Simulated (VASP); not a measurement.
A convergence study with VASP on NaBr (space group no. 225 when undisturbed): a few settings are varied, all else stays as given below, so the limit is that of these other settings. One atom is moved off its site, so that forces are finite.

```xyz
2
Lattice="0.0000 2.9701 2.9701 2.9701 0.0000 2.9701 2.9701 2.9701 0.0000" Properties=species:S:1:pos:R:3 pbc="T T T"
Na     0.0000     0.0000     0.0500
Br     2.9701     2.9701     2.9701
```

Calculation: PBE GGA, VASP's PBE PAW potentials (set 64) (plane waves; VASP 6.6.1). The last row used: 300 eV cut-off, 7×7×7 Γ-centred mesh, Fermi-Dirac smearing of 0.020 eV, potentials Na_pv Br.

Gaps are read on the run's mesh, which can miss a band edge.

```
setting        E (eV/atom)  pressure (GPa)  gap on the mesh (eV)  irreducible k-points
-------------  -----------  --------------  --------------------  --------------------
EDIFF = 1E-01      -3.0540            1.42                 4.125                    40
EDIFF = 1E-02      -3.0555            0.82                 4.202                    40
EDIFF = 1E-03      -3.0555            1.02                 4.196                    40
EDIFF = 1E-04      -3.0555            0.98                 4.196                    40
EDIFF = 1E-05      -3.0556            1.05                 4.200                    40
EDIFF = 1E-06      -3.0556            1.05                 4.200                    40
EDIFF = 1E-07      -3.0556            1.03                 4.200                    40
EDIFF = 1E-08      -3.0556            1.03                 4.200                    40
EDIFF = 1E-10      -3.0556            1.03                 4.200                    40
```

Left out are rungs that failed or repeat a setting and relaxations that didn't move; long series are thinned to 24 rows.

The structure is a typed NaBr crystal (space group no. 225). The cell was not relaxed at this level, it is distorted from the ideal structure.
